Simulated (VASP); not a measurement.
OSZICAR of a VASP run on TaC:

### OSZICAR
```
       N       E                     dE             d eps       ncg     rms          rms(c)
DAV:   1     0.699759132636E+03    0.69976E+03   -0.46331E+04  2704   0.133E+03
DAV:   2    -0.968546071520E+02   -0.79661E+03   -0.78158E+03  2578   0.371E+02
DAV:   3    -0.148780142133E+03   -0.51926E+02   -0.51045E+02  2628   0.850E+01
DAV:   4    -0.151254391667E+03   -0.24742E+01   -0.24471E+01  3040   0.172E+01
DAV:   5    -0.151306148716E+03   -0.51757E-01   -0.51465E-01  2786   0.242E+00    0.556E+01
DAV:   6    -0.129824209819E+03    0.21482E+02   -0.18050E+02  2798   0.435E+01    0.229E+01
DAV:   7    -0.133656893676E+03   -0.38327E+01   -0.11220E+02  2906   0.328E+01    0.139E+01
DAV:   8    -0.127592456343E+03    0.60644E+01   -0.46033E+01  2896   0.222E+01    0.759E+00
DAV:   9    -0.126839039691E+03    0.75342E+00   -0.76810E+00  2890   0.108E+01    0.269E+00
DAV:  10    -0.126785491962E+03    0.53548E-01   -0.16290E+00  2800   0.601E+00    0.115E+00
DAV:  11    -0.126784640678E+03    0.85128E-03   -0.22814E-01  2714   0.210E+00    0.727E-01
DAV:  12    -0.126779352429E+03    0.52882E-02   -0.72514E-02  2768   0.146E+00    0.303E-01
DAV:  13    -0.126777612083E+03    0.17403E-02   -0.13223E-02  2882   0.651E-01    0.178E-01
DAV:  14    -0.126777443401E+03    0.16868E-03   -0.65515E-03  2824   0.333E-01    0.859E-02
DAV:  15    -0.126777718469E+03   -0.27507E-03   -0.17654E-03  2634   0.216E-01    0.499E-02
DAV:  16    -0.126777899828E+03   -0.18136E-03   -0.43754E-04  2912   0.883E-02    0.324E-02
DAV:  17    -0.126778176494E+03   -0.27667E-03   -0.27826E-04  2440   0.763E-02    0.226E-02
DAV:  18    -0.126778383589E+03   -0.20709E-03   -0.10048E-04  2248   0.330E-02    0.157E-02
DAV:  19    -0.126778468290E+03   -0.84702E-04   -0.25771E-05  1720   0.183E-02    0.978E-03
DAV:  20    -0.126778536119E+03   -0.67829E-04   -0.48803E-05  2208   0.274E-02    0.662E-03
DAV:  21    -0.126778574441E+03   -0.38322E-04   -0.11024E-05  1594   0.137E-02    0.318E-03
DAV:  22    -0.126778598118E+03   -0.23676E-04   -0.33895E-06  1546   0.586E-03    0.181E-03
DAV:  23    -0.126778622704E+03   -0.24586E-04   -0.53759E-06  1552   0.614E-03    0.198E-03
DAV:  24    -0.126778646676E+03   -0.23972E-04   -0.13780E-06  1498   0.328E-03    0.140E-03
DAV:  25    -0.126778668037E+03   -0.21361E-04   -0.19775E-06  1524   0.330E-03    0.619E-04
DAV:  26    -0.126778673641E+03   -0.56041E-05   -0.52629E-07  1426   0.167E-03
   1 F= -.12677867E+03 E0= -.12677962E+03  d E =-.126779E+03
       N       E                     dE             d eps       ncg     rms          rms(c)
DAV:   1    -0.125547206179E+03    0.12315E+01   -0.25443E+02  2160   0.860E+01    0.644E+00
DAV:   2    -0.127582633156E+03   -0.20354E+01   -0.22128E+01  2224   0.240E+01    0.361E+00
DAV:   3    -0.127577636477E+03    0.49967E-02   -0.11121E+00  2770   0.511E+00    0.150E+00
DAV:   4    -0.127581192361E+03   -0.35559E-02   -0.55076E-01  2840   0.500E+00    0.899E-01
DAV:   5    -0.127555590495E+03    0.25602E-01   -0.17463E-01  2800   0.209E+00    0.407E-01
DAV:   6    -0.127556318342E+03   -0.72785E-03   -0.21247E-02  2848   0.641E-01    0.153E-01
DAV:   7    -0.127555963355E+03    0.35499E-03   -0.23384E-03  2784   0.246E-01    0.811E-02
DAV:   8    -0.127556055128E+03   -0.91773E-04   -0.83911E-04  2560   0.118E-01    0.276E-02
DAV:   9    -0.127556055590E+03   -0.46117E-06   -0.88550E-05  2304   0.493E-02
   2 F= -.12755606E+03 E0= -.12755586E+03  d E =-.777382E+00
       N       E                     dE             d eps       ncg     rms          rms(c)
DAV:   1    -0.127556056544E+03   -0.14155E-05   -0.63644E-03  2346   0.416E-01    0.357E-02
DAV:   2    -0.127556113615E+03   -0.57071E-04   -0.52072E-04  2412   0.114E-01    0.212E-02
DAV:   3    -0.127556126331E+03   -0.12715E-04   -0.43328E-05  2100   0.315E-02    0.891E-03
DAV:   4    -0.127556133128E+03   -0.67972E-05   -0.21578E-05  1792   0.282E-02
   3 F= -.12755613E+03 E0= -.12755593E+03  d E =-.777459E+00
       N       E                     dE             d eps       ncg     rms          rms(c)
DAV:   1    -0.127539099084E+03    0.17027E-01   -0.13227E+01  2160   0.193E+01    0.767E-01
DAV:   2    -0.127609564801E+03   -0.70466E-01   -0.78087E-01  2344   0.455E+00    0.397E-01
DAV:   3    -0.127608878644E+03    0.68616E-03   -0.24526E-02  2806   0.732E-01    0.224E-01
DAV:   4    -0.127608804317E+03    0.74328E-04   -0.40946E-03  2682   0.296E-01    0.890E-02
DAV:   5    -0.127608799132E+03    0.51849E-05   -0.25324E-03  2768   0.271E-01    0.541E-02
DAV:   6    -0.127608701729E+03    0.97403E-04   -0.67499E-04  2700   0.150E-01    0.252E-02
DAV:   7    -0.127608708399E+03   -0.66704E-05   -0.63264E-05  2250   0.357E-02
   4 F= -.12760871E+03 E0= -.12760871E+03  d E =-.525753E-01
       N       E                     dE             d eps       ncg     rms          rms(c)
DAV:   1    -0.127606190647E+03    0.25111E-02   -0.10023E+00  2196   0.531E+00    0.214E-01
DAV:   2    -0.127611537346E+03   -0.53467E-02   -0.59363E-02  2382   0.125E+00    0.112E-01
DAV:   3    -0.127611513707E+03    0.23639E-04   -0.19667E-03  2842   0.216E-01    0.634E-02
DAV:   4    -0.127611532963E+03   -0.19256E-04   -0.66487E-04  2748   0.134E-01    0.339E-02
DAV:   5    -0.127611502245E+03    0.30717E-04   -0.30882E-04  2354   0.968E-02    0.137E-02
DAV:   6    -0.127611502759E+03   -0.51386E-06   -0.24478E-05  1898   0.287E-02
   5 F= -.12761150E+03 E0= -.12761151E+03  d E =-.553696E-01
       N       E                     dE             d eps       ncg     rms          rms(c)
DAV:   1    -0.127605859068E+03    0.56432E-02   -0.20322E+00  2160   0.750E+00    0.243E-01
DAV:   2    -0.127617816310E+03   -0.11957E-01   -0.13561E-01  2280   0.186E+00    0.109E-01
DAV:   3    -0.127617974013E+03   -0.15770E-03   -0.29115E-03  2922   0.234E-01    0.613E-02
DAV:   4    -0.127617980805E+03   -0.67920E-05   -0.26047E-04  2774   0.805E-02    0.261E-02
DAV:   5    -0.127617984757E+03   -0.39520E-05   -0.18943E-04  2480   0.748E-02    0.156E-02
DAV:   6    -0.127617976804E+03    0.79528E-05   -0.50749E-05  2016   0.417E-02
   6 F= -.12761798E+03 E0= -.12761799E+03  d E =-.647405E-02
       N       E                     dE             d eps       ncg     rms          rms(c)
DAV:   1    -0.127617345202E+03    0.63956E-03   -0.16564E-01  2172   0.214E+00    0.701E-02
DAV:   2    -0.127618316207E+03   -0.97101E-03   -0.11059E-02  2280   0.531E-01    0.307E-02
DAV:   3    -0.127618330264E+03   -0.14057E-04   -0.24245E-04  2898   0.671E-02    0.172E-02
DAV:   4    -0.127618331628E+03   -0.13637E-05   -0.12723E-05  1698   0.183E-02
   7 F= -.12761833E+03 E0= -.12761834E+03  d E =-.682887E-02
       N       E                     dE             d eps       ncg     rms          rms(c)
DAV:   1    -0.127618330988E+03   -0.72399E-06   -0.15172E-01  2160   0.191E+00    0.878E-02
DAV:   2    -0.127618833027E+03   -0.50204E-03   -0.62797E-03  2318   0.390E-01    0.477E-02
DAV:   3    -0.127618820792E+03    0.12235E-04   -0.26805E-04  2786   0.723E-02    0.215E-02
DAV:   4    -0.127618819207E+03    0.15853E-05   -0.41582E-05  2202   0.312E-02
   8 F= -.12761882E+03 E0= -.12761880E+03  d E =-.487579E-03
```

Which electronic solver shows in the log?

It is blocked Davidson (ALGO = Normal, or the opening steps of other solvers). The INCAR had ALGO = Normal.

Can the final energy be trusted as converged?

The run converged. It stopped with EDIFF = 1E-5, NELM = 100, NSW = 50 and EDIFFG = -0.03 after 8 ionic steps (PBE GGA, plane waves, VASP's PBE PAW potentials (set 64)).

The cell is a thin slab with vacuum, built from TaC (rock salt): (110) face.
